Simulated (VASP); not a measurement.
Output of a VASP run:

### OSZICAR
```
       N       E                     dE             d eps       ncg     rms          rms(c)
DAV:   1     0.962162650266E+02    0.96216E+02   -0.11414E+04   720   0.132E+03
DAV:   2    -0.185724967801E+02   -0.11479E+03   -0.11271E+03   923   0.260E+02
DAV:   3    -0.245884872783E+02   -0.60160E+01   -0.60069E+01  1000   0.528E+01
DAV:   4    -0.246566533469E+02   -0.68166E-01   -0.68148E-01   972   0.675E+00
DAV:   5    -0.246581885530E+02   -0.15352E-02   -0.15351E-02  1007   0.917E-01    0.500E+01
DAV:   6    -0.229704477245E+02    0.16877E+01   -0.56649E+00   846   0.119E+01    0.375E+01
DAV:   7    -0.229227716807E+02    0.47676E-01   -0.17265E+00   972   0.831E+00    0.357E+00
DAV:   8    -0.228703984129E+02    0.52373E-01   -0.25448E-01   860   0.325E+00    0.182E+00
DAV:   9    -0.228671171784E+02    0.32812E-02   -0.31881E-02   981   0.113E+00    0.800E-01
DAV:  10    -0.228671689509E+02   -0.51773E-04   -0.29226E-03   930   0.323E-01    0.330E-01
DAV:  11    -0.228672674458E+02   -0.98495E-04   -0.61397E-04   969   0.151E-01    0.381E-01
DAV:  12    -0.228672230083E+02    0.44437E-04   -0.17909E-04   937   0.730E-02    0.657E-02
DAV:  13    -0.228672245099E+02   -0.15016E-05   -0.85666E-06   965   0.217E-02    0.115E-02
DAV:  14    -0.228672247405E+02   -0.23056E-06   -0.11869E-06   704   0.737E-03
   1 F= -.23695331E+02 E0= -.23695331E+02  d E =-.236953E+02
       N       E                     dE             d eps       ncg     rms          rms(c)
DAV:   1    -0.228666402536E+02    0.58426E-03   -0.58737E-03   748   0.504E-01    0.199E-01
DAV:   2    -0.228666072818E+02    0.32972E-04   -0.37365E-04   972   0.134E-01    0.658E-02
DAV:   3    -0.228665948926E+02    0.12389E-04   -0.25082E-05   895   0.344E-02    0.242E-02
DAV:   4    -0.228665941618E+02    0.73080E-06   -0.76447E-06   965   0.200E-02
   2 F= -.23695361E+02 E0= -.23695361E+02  d E =-.299279E-04
       N       E                     dE             d eps       ncg     rms          rms(c)
DAV:   1    -0.228667524229E+02   -0.15753E-03   -0.31605E-04   748   0.116E-01    0.386E-02
DAV:   2    -0.228667506348E+02    0.17882E-05   -0.19773E-05   958   0.311E-02    0.129E-02
DAV:   3    -0.228667498834E+02    0.75134E-06   -0.13068E-06   570   0.818E-03
   3 F= -.23695365E+02 E0= -.23695365E+02  d E =-.333421E-04
```

**OUTCAR**
```
------------------------ aborting loop because EDIFF is reached ----------------------------------------
  Edisp (eV):   -0.82861
  FORCE on cell =-STRESS in cart. coord.  units (eV):
  Direction    XX          YY          ZZ          XY          YZ          ZX
  --------------------------------------------------------------------------------------
  Total       0.03067     0.03067     0.05686     0.00000    -0.00000    -0.00000
  in kB       0.74724     0.74724     1.38505     0.00000    -0.00000    -0.00000
  external pressure =        0.96 kB  Pullay stress =        0.00 kB
  volume of cell :       65.77
      direct lattice vectors                 reciprocal lattice vectors
     1.806030325 -3.128136071  0.000000000     0.276850279 -0.159839594 -0.000000000
     1.806030325  3.128136071 -0.000000000     0.276850279  0.159839594  0.000000000
     0.000000000 -0.000000000  5.820859584     0.000000000  0.000000000  0.171795932
  FREE ENERGIE OF THE ION-ELECTRON SYSTEM (eV)
  ---------------------------------------------------
  free  energy   TOTEN  =       -23.6953647753 eV

  energy  without entropy=      -23.6953647753  energy(sigma->0) =      -23.69536478

 reached required accuracy - stopping structural energy minimisation
```
(Selected blocks of OUTCAR.)

File POSCAR:
```
HfS2
1
    1.8066467797    -3.1292038011     0.0000000000
    1.8066467797     3.1292038011    -0.0000000000
   -0.0000000000     0.0000000000     5.8204322355
Hf S
1 2
Direct
  0.0000000000   0.0000000000   0.0000000000
  0.3333330000   0.6666670000   0.2490749890
  0.6666670000   0.3333330000   0.7509250110
```

### Question
Write an INCAR and KPOINTS that could have produced this output.

### Answer
One answer among several that fit: the input of the run itself, PBE GGA with D4 dispersion, plane waves, VASP's PBE PAW potentials (set 64).

File KPOINTS:
```
Automatic mesh
0
Gamma
6 6 4
0 0 0
```

INCAR:
```
SYSTEM = HfS2
PREC = Accurate; ENCUT = 520; LREAL = F
LASPH = T
EDIFF = 1E-6; NELM = 100; ALGO = Normal
LMAXMIX = 6
ISMEAR = 0; SIGMA = 0.05
GGA = PE; IVDW = 13
IBRION = 2; NSW = 60; ISIF = 3
EDIFFG = -0.02
LWAVE = F; LCHARG = F
```

POTCAR, in this order: Hf_pv S (PBE.64 set). Program: vasp_std.

The compound is HfS2 in the 1T layered structure. This run relaxes it. Symmetry was kept, so distortions that lower it aren't found. The start is the result of an earlier pass.
